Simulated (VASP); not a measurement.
A convergence study with VASP on CdI$_{2}$ (1T layered): one setting is varied, all else stays as given below, so the limit is that of these other settings. ε∞ is the independent-particle value.

```xyz
3
Lattice="2.1200 -3.6719 0.0000 2.1200 3.6719 0.0000 0.0000 0.0000 6.8600" Properties=species:S:1:pos:R:3 pbc="T T T"
Cd     0.0000     0.0000     0.0000
I      2.1200     1.2240     1.7081
I      2.1200    -1.2240     5.1519
```

The numbers are results of PBE GGA, VASP's PBE PAW potentials (set 64) (plane waves; VASP), not measurements. The tightest run used: 550 eV cut-off, 5×5×3 Γ-centred mesh, Gaussian smearing of 0.050 eV, potentials Cd I.

| setting | mean ε∞ | bands |
|---|---|---|
| NBANDS = 14 | 3.20 | 14 |
| NBANDS = 15 | 4.37 | 15 |
| NBANDS = 17 | 5.23 | 17 |
| NBANDS = 21 | 5.84 | 21 |

Problem. These are the cheaper rows. Estimate the results at NBANDS = 141, and how far the last row shown lies from them.

Solution. 
| quantity | tightest run | last row shown is off by |
|---|---|---|
| mean ε∞ | 6.16 | -0.31 |

The compound is CdI2 in the 1T layered structure. The cell was not relaxed at this level.
